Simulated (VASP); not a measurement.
All values below come from optB88-vdW, VASP's PBE PAW potentials (set 64) (plane waves; VASP).

VASP input:

INCAR:
```
SYSTEM  =  Ir
PREC  =  Accurate; ENCUT  =  520; LREAL  =  .False.
LASPH  =  .True.; ICHARG  =  11
EDIFF  =  1E-7; NELM  =  100; ALGO  =  Normal
LMAXMIX  =  6
ISMEAR  =  0; SIGMA  =  0.05
GGA  =  BO; LUSE_VDW  =  .True.; AGGAC  =  0.0
PARAM1  =  0.1833333333; PARAM2  =  0.22
LWAVE  =  .False.; LCHARG  =  .False.; LORBIT  =  11
```

**KPOINTS**
```
k-points along high-symmetry lines
15
Line-mode
Reciprocal
  0.000000   0.000000   0.000000 ! GAMMA
  0.500000   0.000000   0.500000 ! X

  0.500000   0.000000   0.500000 ! X
  0.625000   0.250000   0.625000 ! U

  0.375000   0.375000   0.750000 ! K
  0.000000   0.000000   0.000000 ! GAMMA

  0.000000   0.000000   0.000000 ! GAMMA
  0.500000   0.500000   0.500000 ! L

  0.500000   0.500000   0.500000 ! L
  0.500000   0.250000   0.750000 ! W

  0.500000   0.250000   0.750000 ! W
  0.500000   0.000000   0.500000 ! X
```

**POSCAR**
```
Ir
1.0
  0.0000000000   1.9425779555   1.9425779555
  1.9425779555   0.0000000000   1.9425779555
  1.9425779555   1.9425779555   0.0000000000
Ir
1
Cart
  0.0000000000   0.0000000000   0.0000000000
```

POTCAR, in this order: Ir (PBE.64 set). Program: vasp_std. Read from the step before: CHGCAR.

The run wrote:

### OUTCAR
```
 ion  position               nearest neighbor table
   1  0.000  0.000  0.000-
  LATTYP: Found a face centered cubic cell.
 ALAT       =     3.8851559110
 Subroutine PRICEL returns:
 Original cell was already a primitive cell.
 Subroutine GETGRP returns: Found 48 space group operations
The static configuration has the point symmetry O_h .
The dynamic configuration has the point symmetry O_h .
 Subroutine INISYM returns: Found 48 space group operations
   k-points           NKPTS =     90   k-points in BZ     NKDIM =     90   number of bands    NBANDS=      8
   number of dos      NEDOS =    301   number of ions     NIONS =      1
   total plane-waves  NPLWV =   8000
   dimension x,y,z NGX =    20 NGY =   20 NGZ =   20
   dimension x,y,z NGXF=    40 NGYF=   40 NGZF=   40
   ions per type =               1
   PREC   = accura    normal or accurate (medium, high low for compatibility)
   ISTART =      0    job   : 0-new  1-cont  2-samecut
   ICHARG =     11    charge: 1-file 2-atom 10-const
   ISPIN  =      1    spin polarized calculation?
   LNONCOLLINEAR =      F non collinear calculations
   LSORBIT =      F    spin-orbit coupling
   INIWAV =      1    electr: 0-lowe 1-rand  2-diag
   ENCUT  =  520.0 eV  38.22 Ry    6.18 a.u.   5.11  5.11  5.11*2*pi/ulx,y,z
   NELM   =    100;   NELMIN=  2; NELMDL= -5     # of ELM steps
   EDIFF  = 0.1E-06   stopping-criterion for ELM
   LREAL  =      F    real-space projection
   NLSPLINE    = F    spline interpolate recip. space projectors
   LMAXMIX     =    6 max onsite mixed and CHGCAR
   VOSKOWN=      0    Vosko Wilk Nusair interpolation
   EDIFFG = 0.1E-05   stopping-criterion for IOM
   NSW    =      0    number of steps for IOM
   NBLOCK =      1;   KBLOCK =      1    inner block; outer block
   IBRION =     -1    ionic relax: 0-MD 1-quasi-New 2-CG
   NFREE  =      0    steps in history (QN), initial steepest desc. (CG)
   ISIF   =      2    stress and relaxation
   ISYM   =      2    0-nonsym 1-usesym 2-fastsym
   TEIN   =    0.0    initial temperature
   TEBEG  =    0.0;   TEEND  =   0.0 temperature during run
   SMASS  =  -3.00    Nose mass-parameter (am)
...
```

File OSZICAR:
```
       N       E                     dE             d eps       ncg     rms          rms(c)
DAV:   1     0.497490596882E+02    0.49749E+02   -0.43998E+03  1456   0.100E+03
DAV:   2    -0.544862190211E+01   -0.55198E+02   -0.52278E+02  1448   0.213E+02
DAV:   3    -0.614294994023E+01   -0.69433E+00   -0.69343E+00  1976   0.322E+01
DAV:   4    -0.614870252912E+01   -0.57526E-02   -0.57517E-02  1928   0.224E+00
DAV:   5    -0.614874885418E+01   -0.46325E-04   -0.46326E-04  2032   0.137E-01
DAV:   6    -0.614874940023E+01   -0.54606E-06   -0.54581E-06  1984   0.919E-03
DAV:   7    -0.614874940899E+01   -0.87559E-08   -0.88301E-08  1880   0.695E-04
   1 F= -.61487494E+01 E0= -.61480076E+01  d E =-.148366E-02
```

File OUTCAR:
```
 val. band max:       10.1558909640   @ k =   0.3929   0.0000   0.3929

 cond. band min:      10.1985510596   @ k =   0.5446   0.0893   0.5446



 k-point     1 :       0.0000    0.0000    0.0000
  band No.  band energies     occupation
      1      -0.9292      2.00000
      2       6.0277      2.00000
      3       6.0277      2.00000
      4       6.0277      2.00000
      5       8.5492      2.00000
      6       8.5492      2.00000
      7      24.3879      0.00000
      8      29.6293      0.00000

 k-point     2 :       0.0357    0.0000    0.0357
  band No.  band energies     occupation
      1      -0.8557      2.00000
      2       5.9732      2.00000
      3       6.0683      2.00000
      4       6.0683      2.00000
      5       8.4867      2.00000
      6       8.5705      2.00000
      7      24.5128      0.00000
      8      29.3860      0.00000

 k-point     3 :       0.0714    0.0000    0.0714
  band No.  band energies     occupation
      1      -0.6378      2.00000
      2       5.8158      2.00000
      3       6.1898      2.00000
      4       6.1898      2.00000
      5       8.3056      2.00000
      6       8.6337      2.00000
      7      24.8799      0.00000
      8      28.8581      0.00000

 k-point     4 :       0.1071    0.0000    0.1071
  band No.  band energies     occupation
      1      -0.2834      2.00000
      2       5.5718      2.00000
      3       6.3909      2.00000
      4       6.3909      2.00000
      5       8.0256      2.00000
      6       8.7366      2.00000
      7      25.4678      0.00000
      8      28.3427      0.00000

 k-point     5 :       0.1429    0.0000    0.1429
  band No.  band energies     occupation
      1       0.1926      2.00000
      2       5.2638      2.00000
      3       6.6696      2.00000
      4       6.6696      2.00000
      5       7.6797      2.00000
      6       8.8757      2.00000
      7      26.2448      0.00000
      8      27.9623      0.00000
...
```

The density is held fixed in this step, so its total energy and stress have no physical meaning. Unless said otherwise, spin-orbit coupling is left out, though it shifts the bands of the heavy elements here.

The crystal is Ir in the fcc structure. It was relaxed first. It is a metal: the "val. band max" and "cond. band min" above only sort the levels at the path's k-points by occupation, and the step between them is no band gap.
